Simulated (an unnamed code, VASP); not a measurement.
# Al22Ge19O71 (glassy 63GeO2-37Al2O3 (mol %)): VASP beside the unnamed code, part 2 of 2

Wanted: the spread between two codes on one cell, functional and k mesh. Of the first pair: The structure shown is the start of the unnamed-code relaxation below; VASP solves that cell, so the two are compared at the walk's first step.

VASP 6.6.1 and the unnamed code.

So far. Step 3 (VASP: single point, revPBE, start cell, pair 1): The run ends at a pressure of 12.54 GPa, with forces up to 4.2 eV/Å.

### 6. VASP: single point, revPBE, relaxed cell, pair 2

Level of this step: revPBE; plane waves and PAW (Ge_d, Al, O) (VASP).

The same cell, functional, mesh and smearing now go to VASP, with its own data sets.

INCAR

```
SYSTEM = Al22Ge19O71
PREC = Accurate
ENCUT = 600
EDIFF = 1E-06
NELM = 120
ISMEAR = 0
SIGMA = 0.05
LREAL = Auto
ALGO = Normal
GGA = RE
NBANDS = 464
LORBIT = 11
LWAVE = .FALSE.
LCHARG = .FALSE.
ISIF = 2
LASPH = .TRUE.
GGA_COMPAT = .FALSE.
EFERMI = MIDGAP
NCORE = 4
```

POSCAR

```
Al22Ge19O71
1.0
   11.5079240000      0.0264170000      0.0594200000
    0.0264170000     11.5123440000     -0.1479810000
    0.0594200000     -0.1479810000     11.7932520000
Ge Al O
19 22 71
Direct
    0.1928700000      0.9053600000      0.9019400000
    0.0358500000      0.7614200000      0.2812300000
    0.0532400000      0.8264700000      0.6799100000
    0.7359300000      0.1269000000      0.5105800000
    0.1186200000      0.3610000000      0.5394200000
    0.3109500000      0.1416300000      0.4643700000
    0.4423900000      0.3218200000      0.3071800000
    0.7025000000      0.4056300000      0.4001500000
    0.6612600000      0.5502300000      0.6335800000
    0.9581600000      0.0757300000      0.9642400000
    0.3123500000      0.2481100000      0.0719400000
    0.9705300000      0.4643900000      0.3135300000
    0.9791800000      0.3897300000      0.7879200000
    0.1862000000      0.5892300000      0.6831500000
    0.2742800000      0.9390400000      0.2885800000
    0.7767000000      0.1872800000      0.7889600000
    0.4899100000      0.1309000000      0.8538800000
    0.9865600000      0.6510100000      0.0372200000
    0.6993800000      0.5047000000      0.0375900000
    0.5622900000      0.8946300000      0.8508600000
    0.4275100000      0.7133700000      0.5965600000
    0.4976200000      0.3747800000      0.7013000000
    0.6582100000      0.2631300000      0.0315800000
    0.4621700000      0.9622700000      0.0980500000
    0.9333700000      0.3705300000      0.0538500000
    0.0433800000      0.2013600000      0.1854200000
    0.8019000000      0.8476400000      0.9699900000
    0.3570200000      0.7224200000      0.0678600000
    0.1712300000      0.4711500000      0.9387000000
    0.8253900000      0.6128700000      0.8311500000
[... 76 atom lines left out ...]
    0.0051000000      0.3632100000      0.1945200000
    0.3728500000      0.6688900000      0.2067000000
    0.4413600000      0.4145600000      0.5709500000
    0.6499800000      0.4134900000      0.6912600000
    0.5831100000      0.3874800000      0.3080400000
    0.1899200000      0.2156300000      0.1474200000
```

KPOINTS

```
Automatic mesh
0
Gamma
1 1 1
0 0 0
```

PAW data sets: Ge_d, Al and O (PBE family, release 64).

Started as:

```console
$ mpirun -np 16 vasp_gam
```

Log:

```text
[banner, memory and clock lines left out]
running   16 mpi-ranks, on    1 nodes
[...]
[... a notice as in an earlier step ...]

 LDA part: xc-table for (Slater+PW92), standard interpolation
 POSCAR, INCAR and KPOINTS ok, starting setup
[...]
entering main loop
       N       E                     dE             d eps       ncg     rms          rms(c)
DAV:   1     0.246668959440E+05    0.24667E+05   -0.27066E+05  1248   0.384E+03
DAV:   2     0.510298362624E+04   -0.19564E+05   -0.18396E+05   968   0.115E+03
DAV:   3    -0.128634771210E+03   -0.52316E+04   -0.49097E+04  1024   0.378E+02
DAV:   4    -0.812393412188E+03   -0.68376E+03   -0.66937E+03  1088   0.155E+02
[...]
DAV:  19    -0.728929865392E+03   -0.20818E-05   -0.11769E-05  1232   0.134E-02    0.508E-03
DAV:  20    -0.728929866610E+03   -0.12174E-05   -0.53830E-06   960   0.107E-02    0.302E-03
DAV:  21    -0.728929867271E+03   -0.66079E-06   -0.33965E-06   792   0.477E-03
   1 F= -.72892987E+03 E0= -.72892987E+03  d E =-.101515-159
```

Parts of OUTCAR (step 6):

```text
  Total       -6.1551369     -6.3417790     -6.3499510      0.2316323      0.0475448      0.3401087
  in kB       -6.3130285     -6.5044583     -6.5128399      0.2375741      0.0487644      0.3488332
[...]
4.26977      0.70686      6.86910        -0.040443     -0.037187     -0.017071
      4.36007      1.75414     11.32584         0.004557      0.035741      0.029004
      8.85512      7.47224      8.17893        -0.007164      0.005825      0.020300
      2.97434      9.44245     -0.06300        -0.005308      0.018171     -0.024219
      9.43744      5.17971      3.62297         0.036190     -0.017807      0.037778
      7.54954      2.14282     10.47005         0.033617      0.012858      0.012058
      2.44821      5.60505      6.46812         0.014973      0.000437      0.010704
      7.00965      0.30870      5.58872        -0.009970     -0.022026      0.024766
      4.54980      6.84105     11.33448        -0.000756     -0.000565      0.012995
      2.11422      9.34182      3.13132        -0.012577      0.028056      0.017333
      1.48016      6.87838      0.07790        -0.046878     -0.015594     -0.013044
      1.22849      0.12831     11.34948        -0.042292     -0.020387     -0.015947
      3.77523     11.43209      1.75001        -0.015666     -0.013753      0.031059
[...]
-----------------------------------------------------------------------------------
    total drift:                                0.004052     -0.005085      0.014277

  FREE ENERGIE OF THE ION-ELECTRON SYSTEM (eV)
  ---------------------------------------------------
  free  energy   TOTEN  =      -728.9298672706 eV

  energy  without entropy=     -728.9298672706  energy(sigma->0) =     -728.92986727

[... 1 part as in an earlier step ...]

[... 1 further part left out ...]
[key lines of the parts left out:]
E-fermi :   2.9229
```

The run ends at a pressure of -0.64 GPa, with forces up to 0.11 eV/Å.

### 7. Differences

What differs besides the data sets and the points named for the pairs above, as far as they apply: the cutoff is 420 eV in the unnamed code and 600 eV in VASP (PREC = Accurate, projectors in real space). Total energies have different zeros and are not compared.

Compared:

| quantity | unnamed code | VASP | difference |
| --- | --- | --- | --- |
| pressure (GPa) | 0.02 | -0.64 | +0.67 |
| gap on the k mesh (eV) | 1.928 | 1.912 | +0.016 |

Forces on 7 of the 112 atoms, those with the largest forces and the largest differences (eV/Å; atoms numbered as in POSCAR):

```
atom        unnamed x, y, z            VASP x, y, z
 Ge3  -0.010, 0.009, -0.009   -0.075, 0.040, -0.040
 Ge4    0.015, 0.007, 0.000     0.085, 0.049, 0.023
 Ge5  -0.029, 0.007, -0.025  -0.032, -0.093, -0.043
Ge17   0.014, 0.000, -0.005   -0.038, 0.039, -0.068
 O82   0.037, -0.005, 0.006    0.097, -0.046, 0.026
 O94  0.004, -0.025, -0.002   0.020, -0.037, -0.066
O102   -0.003, 0.001, 0.000   -0.075, 0.020, -0.019
```

The forces differ by 25 meV/Å r.m.s., which is 95.9 % of the r.m.s. force of 0.026 eV/Å (both taken over all components). A gap on the mesh is an upper bound, since the band edges may lie between its points.

### 8. Outcome

```json
{
 "r.m.s. force difference (single point, revPBE, start cell, pair 1)": "3.2 % of the r.m.s. force",
 "r.m.s. force difference (single point, revPBE, relaxed cell, pair 2)": "25 meV/Å",
 "difference in pressure (single point, revPBE, relaxed cell, pair 2)": "0.67 GPa"
}
```

**Reading.** The r.m.s. force difference is 25 meV/Å (single point, revPBE, relaxed cell, pair 2), beyond the 12 meV/Å picked in this series as the mark of a large difference. What causes the difference of the single point, revPBE, start cell, pair 1 pair stays open here. What causes the difference of the single point, revPBE, relaxed cell, pair 2 pair stays open here. Such differences can come from data sets, numerical settings and the points named under the comparisons, not from the functional's error against experiment.

[Lines on the potential files, build, host, timing and source positions are cut from VASP's logs without a mark.]

[Logs are printed without paths, hosts, clocks, repeated set-up lines and the standing remarks that a program may print on its own settings, such as how far it seeks lower states.]

[Hosts, paths, dates, database ids (printed as entryN), source tags and the programs' standing remarks are cut or masked in the printed files.]

[VASP runs that did not converge can be left out without a line of their own.]
